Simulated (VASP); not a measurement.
```xyz
2
Lattice="2.6645 0.0000 0.0000 0.0000 2.6645 0.0000 0.0000 0.0000 3.7065" Properties=species:S:1:pos:R:3 pbc="T T T"
Fe     0.0000     0.0000     0.0000
Pd     1.3323     1.3323     1.8532
```
Starting moments (μB, in the order of the record's atoms Fe Pd): 2.9 0.3.

These are PBEsol GGA, VASP's PBE PAW potentials (set 64) (plane waves; VASP) values and carry that method's errors. Settings: 400 eV cut-off, Gaussian smearing of 0.050 eV, potentials Fe Pd.

Task: Give the spin-up energies of bands 1 to 12 at the high-symmetry points, in eV from the Fermi level.

Result: 
```csv
band,Γ,X,M,Z,R,A
1,-8.39,-5.04,-6.37,-6.18,-6.15,-5.56
2,-5.98,-4.51,-5.46,-5.67,-5.62,-4.51
3,-5.67,-4.17,-5.46,-5.18,-3.54,-4.51
4,-3.31,-4.07,-5.44,-3.56,-3.48,-4.11
5,-3.31,-3.37,-1.20,-2.53,-3.33,-3.37
6,-2.91,-3.29,-0.78,-2.45,-2.99,-3.37
7,-1.95,-2.63,-0.77,-2.27,-1.03,-2.12
8,-1.92,-2.35,-0.60,-2.27,-0.90,-1.93
9,-0.82,-1.94,-0.60,-2.12,-0.78,-0.77
10,-0.59,-1.88,-0.16,-2.12,-0.71,-0.15
11,-0.59,0.63,2.25,-1.62,-0.28,7.77
12,2.58,1.85,2.25,-1.19,0.09,7.77
```

Task: Give the spin-down energies of bands 1 to 12 at the high-symmetry points, in eV from the Fermi level.

Result: 
| band | Γ | X | M | Z | R | A |
|---|---|---|---|---|---|---|
| 1 | -8.20 | -4.85 | -5.96 | -6.08 | -5.72 | -5.39 |
| 2 | -5.37 | -4.28 | -4.68 | -5.15 | -5.01 | -4.29 |
| 3 | -5.23 | -3.95 | -4.68 | -4.92 | -2.77 | -4.29 |
| 4 | -2.37 | -3.14 | -4.37 | -2.30 | -2.75 | -1.96 |
| 5 | -2.37 | -2.41 | 0.25 | -2.00 | -2.25 | -1.64 |
| 6 | -1.04 | -1.61 | 0.83 | -2.00 | -0.50 | -1.18 |
| 7 | -0.86 | -1.09 | 1.57 | -1.41 | -0.10 | -1.18 |
| 8 | 0.38 | -0.84 | 1.57 | -0.94 | 0.20 | 0.25 |
| 9 | 1.61 | 0.63 | 1.63 | 0.21 | 0.57 | 0.88 |
| 10 | 1.61 | 0.91 | 1.97 | 0.65 | 1.46 | 1.97 |
| 11 | 1.74 | 2.19 | 2.45 | 0.65 | 1.50 | 8.45 |
| 12 | 2.82 | 2.92 | 2.45 | 1.59 | 1.65 | 8.45 |

It has no gap at this level: it comes out as a metal or semimetal.

The compound is FePd in the L1_0 structure. It was relaxed first.
